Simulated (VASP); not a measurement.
The cell holds one RbBr (rock salt) (110) slab, with vacuum along c, ions free to move until forces fall under 0.03 eV/Å, no reconstruction beyond this cell, dipole correction on. Ionisation potential and electron affinity count from the cell's own band edges, surface states included.

Here is the system:

```
RbBr
1.0
    4.96676     0.00000     0.00000
    0.00000     7.02406     0.00000
    0.00000     0.00000    30.19215
Rb Br
6 6
Cartesian
  0.00000   0.00000   8.99321
  2.48338   3.51203  11.28085
  0.00000   0.00000  13.86357
  2.48338   3.51203  16.32858
  0.00000   0.00000  18.91130
  2.48338   3.51203  21.19894
  2.48338   0.00000  11.30451
  0.00000   3.51203   8.93004
  2.48338   0.00000  16.31998
  0.00000   3.51203  13.87217
  2.48338   0.00000  21.26212
  0.00000   3.51203  18.88764
```

These are PBE GGA, VASP's PBE PAW potentials (set 64) (plane waves; VASP) values and carry that method's errors. Settings: 400 eV cut-off, 4×3×1 Γ-centred mesh, Gaussian smearing of 0.050 eV, potentials Rb_sv Br.

Slab and bulk use different k-meshes, so the surface energy is good to a few per cent at best.

Question: Predict its surface energy, ionisation potential, electron affinity, band gap (on the k-mesh).

Answer: 
- surface energy: 0.19 J/m²
- ionisation potential: 5.41 eV
- electron affinity: 1.72 eV
- band gap (on the k-mesh): 3.69 eV

The cell is a thin slab with vacuum, built from RbBr (rock salt): (110) face.
